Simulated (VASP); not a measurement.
VASP runs on HfB2 (AlB2 type) share one base input (PBE GGA, plane waves, VASP's PBE PAW potentials (set 64)) and change the settings named in each case.

File KPOINTS:
```
Automatic mesh
0
Gamma
10 10 8
0 0 0
```

**POSCAR**
```
HfB2
1
    1.5700000000    -2.7193200000     0.0000000000
    1.5700000000     2.7193200000     0.0000000000
    0.0000000000     0.0000000000     3.4800000000
Hf B
1 2
Direct
  0.0000000000   0.0000000000   0.0000000000
  0.3333330000   0.6666670000   0.5000000000
  0.6666670000   0.3333330000   0.5000000000
```

INCAR:
```
! general
SYSTEM   =  HfB2
PREC     =  Accurate
ENCUT    =  700   ! plane-wave cut-off (eV)
LREAL    =  .FALSE.
LASPH    =  .TRUE.

! electronic loop
EDIFF    =  1E-7
NELM     =  100   ! most electronic steps
ALGO     =  Normal   ! blocked Davidson
LMAXMIX  =  6

! smearing
ISMEAR   =  1
SIGMA    =  0.1

! functional
GGA      =  PE   ! PBE

! ions
ISIF     =  2   ! forces and stress, cell fixed

! output
LWAVE    =  .FALSE.
LCHARG   =  .FALSE.
```

POTCAR, in this order: Hf_pv B (PBE.64 set). Program: vasp_std.

```json
[
 {"change": "base run", "electronic steps": "14"},
 {"change": "NBANDS = 9, NEDOS = 601", "electronic steps": "13"},
 {"change": "NBANDS = 10, NEDOS = 601", "electronic steps": "14"},
 {"change": "NBANDS = 12, NEDOS = 601", "electronic steps": "14"},
 {"change": "NBANDS = 16, NEDOS = 601", "electronic steps": "13"},
 {"change": "NBANDS = 24, NEDOS = 601", "electronic steps": "13"},
 {"change": "NBANDS = 40, NEDOS = 601", "electronic steps": "13"},
 {"change": "NBANDS = 72, NEDOS = 601", "electronic steps": "13"},
 {"change": "NBANDS = 136, NEDOS = 601", "electronic steps": "12"}
]
```

The compound is HfB2 in the AlB2 type structure. The cell was not relaxed at this level.
